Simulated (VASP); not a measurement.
Given:

```
CELL_PARAMETERS angstrom
      0.00000     2.12439     2.12439
      2.12439     0.00000     2.12439
      2.12439     2.12439     0.00000
ATOMIC_POSITIONS crystal
  Ti 0.00000 0.00000 0.00000
  N  0.50000 0.50000 0.50000
```

Level of theory: PBE GGA, VASP's PBE PAW potentials (set 64) (plane waves; VASP). Run with 600 eV cut-off, 14×14×14 Γ-centred mesh, first-order Methfessel-Paxton smearing of 0.10 eV, potentials Ti_sv N.

Stress in GPa, positive for a compressed cell; the cube axes lie along x, y and z, and the ions stay on their sites.

```csv
strain,σxx,σyy,σzz
none,-0.03,-0.03,-0.03
"εxx = -1.0 %, εyy = -1.0 %, εzz = -1.0 %",8.86,8.86,8.86
"εxx = -1.5 %, εyy = -1.5 %, εzz = -1.5 %",13.77,13.77,13.77
"εxx = +0.5 %, εyy = +0.5 %, εzz = +0.5 %",-4.04,-4.04,-4.04
"εxx = +1.5 %, εzz = +1.5 %",-9.55,-3.80,-9.55
```

### Question
Fit C11 and C12 to these rows, and predict the stress for εyy = +4.0 %.

### Answer
Least squares on Δσ_i = −C11 ε_i − C12 (ε_j + ε_k) over all components shown gives C11 = 546 GPa and C12 = 163 GPa, and so σxx, σyy, σzz = -6.53, -21.87, -6.53 GPa. The run gave -4.60, -18.36, -4.60 GPa; the difference holds the non-linear terms and numerical noise.

Left out are shears, moved atoms, failed runs and, from the fit, strains over 2.5 %.

The compound is TiN in the rock salt structure. The electron count is odd and the run is not spin-polarised, which forces a metal.
